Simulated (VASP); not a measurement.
Consider the following.

```
AlCo
1.0
    2.86000     0.00000     0.00000
    0.00000     2.86000     0.00000
    0.00000     0.00000     2.86000
Al Co
1 1
Cartesian
  1.43000   1.43000   1.43000
  0.00000   0.00000   0.00000
```

Computed with r2SCAN meta-GGA, VASP's PBE PAW potentials (set 64) (plane waves; VASP). Run with 400 eV cut-off, 11×11×11 Γ-centred mesh, first-order Methfessel-Paxton smearing of 0.10 eV, potentials Al Co.

Energy and stress use the plane-wave basis of the starting cell.

Q: The ions, cell shape and volume are relaxed. What does this cell relax into?

A: 
```
AlCo
1.0
    2.82053     0.00000     0.00000
    0.00000     2.82053     0.00000
    0.00000     0.00000     2.82053
Al Co
1 1
Direct
  0.50000   0.50000   0.50000
  0.00000   0.00000   0.00000
```
Space group Pm-3m (221), at a tolerance of 0.03 Å.

Q: How do energy and volume change from the first to the last step?

A: The energy (σ→0) changes by -12.1 meV/atom and the volume by -4.1 %, in 3 ionic steps.

```csv
step,E(σ→0) (eV),max force (eV/Å),pressure (GPa),volume (Å³)
1,-21.0561,0.000,-7.71,23.39
2,-21.0564,0.000,8.84,21.54
3,-21.0803,0.000,-0.13,22.44
```

The compound is CoAl in the CsCl type structure. This run relaxes it. Symmetry was kept, so distortions that lower it aren't found. The run is not spin-polarised, so no magnetic state was tried.
